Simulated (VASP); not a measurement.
All values below come from AM05 GGA, VASP's PBE PAW potentials (set 64) (plane waves; VASP).

The input files of a VASP run:

INCAR:
```
SYSTEM = MnSb
PREC = Accurate
ENCUT = 520
EDIFF = 1E-7
NELM = 100
ALGO = Normal
LREAL = .FALSE.
LASPH = .TRUE.
ISMEAR = 1
SIGMA = 0.1
GGA = AM
LMAXMIX = 4
ISPIN = 2
MAGMOM = 2.8 2.8 -0.1 -0.1
LORBIT = 10
LWAVE = .FALSE.
LCHARG = .FALSE.
ISIF = 4
IBRION = 2
NSW = 30
EDIFFG = -0.01
```

**KPOINTS**
```
Automatic mesh
0
Gamma
  9 9 6
0 0 0
```

### POSCAR
```
MnSb
1
    1.9455323259    -3.3697609077     0.0000000000
    1.9455323259     3.3697609077     0.0000000000
    0.0000000000     0.0000000000     5.3346669448
Mn Sb
2 2
Direct
  1.0000000000   1.0000000000   0.5000000000
  1.0000000000   1.0000000000   1.0000000000
  0.3333330000   0.6666670000   0.2500000000
  0.6666670000   0.3333330000   0.7500000000
```

POTCAR, in this order: Mn_pv Sb (PBE.64 set). Program: vasp_std.

The run wrote:

**OUTCAR**
```
 ion  position               nearest neighbor table
   1  0.000  0.000  0.500-   3 2.61   4 2.61   4 2.61   3 2.61   4 2.61   3 2.61   2 2.67   2 2.67
  LATTYP: Found a hexagonal cell.
 ALAT       =     3.8910647137
 C/A-ratio  =     1.3710044261
 Subroutine PRICEL returns:
 Original cell was already a primitive cell.
 Subroutine GETGRP returns: Found 24 space group operations
The static configuration has the point symmetry D_3d.
 The point group associated with its full space group is D_6h.
The dynamic configuration has the point symmetry D_3d.
The overall configuration has the point symmetry D_3d.
 Subroutine INISYM returns: Found 24 space group operations
 Subroutine IBZKPT returns following result:
 Found     48 irreducible k-points:

 Following reciprocal coordinates:
            Coordinates               Weight
  0.000000  0.000000  0.000000      1.000000
  0.111111  0.000000  0.000000      6.000000
  0.222222  0.000000  0.000000      6.000000
  0.333333  0.000000  0.000000      6.000000
  0.444444  0.000000  0.000000      6.000000
  0.111111  0.111111  0.000000      6.000000
  0.222222  0.111111  0.000000     12.000000
...
```

OSZICAR:
```
       N       E                     dE             d eps       ncg     rms          rms(c)
DAV:   1     0.332125426284E+03    0.33213E+03   -0.18948E+04  5232   0.148E+03
DAV:   2    -0.115476297548E+02   -0.34367E+03   -0.33326E+03  4890   0.414E+02
DAV:   3    -0.289593278386E+02   -0.17412E+02   -0.16901E+02  5887   0.103E+02
DAV:   4    -0.293098105997E+02   -0.35048E+00   -0.34968E+00  5273   0.144E+01
DAV:   5    -0.293171959337E+02   -0.73853E-02   -0.73832E-02  5717   0.236E+00    0.169E+01
DAV:   6    -0.300780166716E+02   -0.76082E+00   -0.31885E+01  5194   0.578E+01    0.168E+01
DAV:   7    -0.273449070849E+02    0.27331E+01   -0.12467E+01  5048   0.395E+01    0.585E+00
DAV:   8    -0.273332187473E+02    0.11688E-01   -0.63302E-01  4957   0.441E+00    0.234E+00
DAV:   9    -0.273044618223E+02    0.28757E-01   -0.12712E-01  5205   0.343E+00    0.670E-01
DAV:  10    -0.273048826563E+02   -0.42083E-03   -0.62930E-03  5054   0.693E-01    0.442E-01
DAV:  11    -0.273049172096E+02   -0.34553E-04   -0.59973E-04  5355   0.191E-01    0.195E-01
DAV:  12    -0.273049151189E+02    0.20906E-05   -0.14879E-04  5069   0.864E-02    0.911E-02
DAV:  13    -0.273048993501E+02    0.15769E-04   -0.51246E-05  5237   0.434E-02    0.283E-02
DAV:  14    -0.273048977853E+02    0.15648E-05   -0.58754E-06  5268   0.183E-02    0.934E-03
DAV:  15    -0.273048980467E+02   -0.26133E-06   -0.62070E-07  4954   0.798E-03    0.561E-03
DAV:  16    -0.273048976647E+02    0.38199E-06   -0.36655E-07  4030   0.472E-03    0.219E-03
DAV:  17    -0.273048976406E+02    0.24088E-07   -0.63818E-08  2521   0.181E-03
   1 F= -.27304898E+02 E0= -.27304945E+02  d E =-.273049E+02  mag=     4.8479
       N       E                     dE             d eps       ncg     rms          rms(c)
DAV:   1    -0.273057032999E+02   -0.80564E-03   -0.18345E-02  4947   0.106E+00    0.199E-01
DAV:   2    -0.273051742541E+02    0.52905E-03   -0.96263E-04  5486   0.318E-01    0.106E-01
DAV:   3    -0.273051047001E+02    0.69554E-04   -0.58155E-04  5243   0.264E-01    0.868E-02
DAV:   4    -0.273050389632E+02    0.65737E-04   -0.20632E-04  5218   0.149E-01    0.258E-02
DAV:   5    -0.273050401733E+02   -0.12101E-05   -0.10883E-05  4989   0.245E-02    0.171E-02
DAV:   6    -0.273050416304E+02   -0.14571E-05   -0.27075E-06  5493   0.147E-02    0.988E-03
DAV:   7    -0.273050422356E+02   -0.60527E-06   -0.15653E-06  5285   0.933E-03    0.474E-03
DAV:   8    -0.273050422297E+02    0.59281E-08   -0.20617E-07  3284   0.416E-03
   2 F= -.27305042E+02 E0= -.27305124E+02  d E =-.144589E-03  mag=     4.8360
       N       E                     dE             d eps       ncg     rms          rms(c)
DAV:   1    -0.273059414633E+02   -0.89923E-03   -0.22517E-02  4949   0.117E+00    0.220E-01
DAV:   2    -0.273052957825E+02    0.64568E-03   -0.11774E-03  5493   0.353E-01    0.117E-01
DAV:   3    -0.273052083537E+02    0.87429E-04   -0.71376E-04  5234   0.292E-01    0.959E-02
DAV:   4    -0.273051261304E+02    0.82223E-04   -0.25301E-04  5216   0.165E-01    0.265E-02
DAV:   5    -0.273051270766E+02   -0.94623E-06   -0.13145E-05  4963   0.268E-02    0.165E-02
DAV:   6    -0.273051280733E+02   -0.99669E-06   -0.24533E-06  5446   0.142E-02    0.932E-03
DAV:   7    -0.273051285982E+02   -0.52488E-06   -0.12402E-06  5219   0.855E-03    0.455E-03
DAV:   8    -0.273051285924E+02    0.57626E-08   -0.16435E-07  3133   0.377E-03
   3 F= -.27305129E+02 E0= -.27305252E+02  d E =-.230952E-03  mag=     4.8257
```

### OUTCAR
```
------------------------ aborting loop because EDIFF is reached ----------------------------------------
  FORCE on cell =-STRESS in cart. coord.  units (eV):
  Direction    XX          YY          ZZ          XY          YZ          ZX
  --------------------------------------------------------------------------------------
  Total        2.0731670      2.0731671      2.0426014      0.0000000      0.0000000      0.0000000
  in kB       47.4864848     47.4864871     46.7863705      0.0000000      0.0000000      0.0000000
  external PRESSURE =      47.2531141 kB  Pullay stress =       0.0000000 kB
  volume of cell :       69.95
      direct lattice vectors                 reciprocal lattice vectors
     1.947955153 -3.373957375  0.000000000     0.256679421 -0.148193929 -0.000000000
     1.947955153  3.373957375  0.000000000     0.256679421  0.148193929  0.000000000
     0.000000000 -0.000000000  5.321404883    -0.000000000  0.000000000  0.187920300
 POSITION                                       TOTAL-FORCE (eV/Angst)
 -----------------------------------------------------------------------------------
      0.00000     -0.00000      2.66070         0.000000     -0.000000      0.000000
      0.00000      0.00000      0.00000         0.000000     -0.000000      0.000000
      1.94796      1.12465      1.33035         0.000000     -0.000000     -0.000000
      1.94796     -1.12465      3.99105        -0.000000      0.000000     -0.000000
 -----------------------------------------------------------------------------------
    total drift:                                0.000000      0.000000      0.000000
  FREE ENERGIE OF THE ION-ELECTRON SYSTEM (eV)
  ---------------------------------------------------
  free  energy   TOTEN  =       -27.3051285924 eV

  energy  without entropy=      -27.3054999849  energy(sigma->0) =      -27.30525239

 total charge

# of ion       s       p       d       tot
------------------------------------------
    1        0.315   6.295   5.220  11.830
    2        0.315   6.295   5.220  11.830
    3        1.110   1.340   0.078   2.529
    4        1.110   1.340   0.078   2.529
--------------------------------------------------
tot          2.851  15.271  10.597  28.719

 magnetization (x)

# of ion       s       p       d       tot
------------------------------------------
    1        0.020   0.024   2.399   2.443
    2        0.020   0.024   2.399   2.443
    3       -0.011  -0.091   0.005  -0.096
    4       -0.011  -0.091   0.005  -0.096
--------------------------------------------------
tot          0.018  -0.134   4.809   4.693

 reached required accuracy - stopping structural energy minimisation
```
(Selected blocks of OUTCAR.)

**CONTCAR**
```
MnSb
   1.00000000000000
     1.9479551531422155   -3.3739573754382155    0.0000000000000000
     1.9479551531422155    3.3739573754382155    0.0000000000000000
     0.0000000000000000   -0.0000000000000000    5.3214048834004481
  Mn              Sb
     2     2
Direct
     0.0000000000000000    0.0000000000000000    0.5000000000000000
     0.0000000000000000    0.0000000000000000    0.0000000000000000
     0.3333330000000032    0.6666669999999968    0.2500000000000000
     0.6666669999999968    0.3333330000000032    0.7500000000000000
```

File OUTCAR:
```
 val. band max:       10.0599573022   @ k =   0.4444   0.1111   0.5000

 cond. band min:      10.0710697786   @ k =   0.3333   0.0000   0.3333


 Fermi energy:        10.0625540798

 spin component 1

 k-point     1 :       0.0000    0.0000    0.0000
  band No.  band energies     occupation
      1     -39.0065      1.00000
      2     -39.0065      1.00000
      3     -38.9853      1.00000
      4     -38.9853      1.00000
      5     -38.8371      1.00000
      6     -38.6332      1.00000
      7      -2.8675      1.00000
      8       1.2989      1.00000
      9       3.5321      1.00000
     10       5.7978      1.00000
     11       5.7978      1.00000
     12       6.8017      1.00000
     13       7.2988      1.00000
     14       7.2988      1.00000
     15       7.8111      1.00000
     16       7.8111      1.00000
     17       8.9008      1.00000
     18       8.9008      1.00000
     19      10.7316     -0.00000
     20      10.8998     -0.00000
     21      10.8999     -0.00000
     22      13.3705      0.00000
     23      13.3954      0.00000
     24      13.3954      0.00000
     25      13.6459      0.00000

 k-point     2 :       0.1111    0.0000    0.0000
  band No.  band energies     occupation
      1     -39.0072      1.00000
      2     -39.0067      1.00000
      3     -38.9859      1.00000
      4     -38.9854      1.00000
      5     -38.8370      1.00000
      6     -38.6331      1.00000
      7      -2.7073      1.00000
      8       1.2785      1.00000
      9       3.7147      1.00000
     10       5.7776      1.00000
     11       5.8485      1.00000
     12       6.7489      1.00000
     13       7.1712      1.00000
     14       7.2197      1.00000
     15       7.6769      1.00000
     16       7.8566      1.00000
     17       8.8741      1.00000
     18       8.9008      1.00000
     19       9.9974      0.94163
     20      10.4838     -0.00000
     21      10.6646     -0.00000
...
```

Unless said otherwise, spin-orbit coupling is left out, though it shifts the bands of the heavy elements here.

The compound is MnSb in the NiAs type structure. This cell is one point of a volume scan, at 0.94 of the reference volume. Symmetry was kept, so distortions that lower it aren't found.
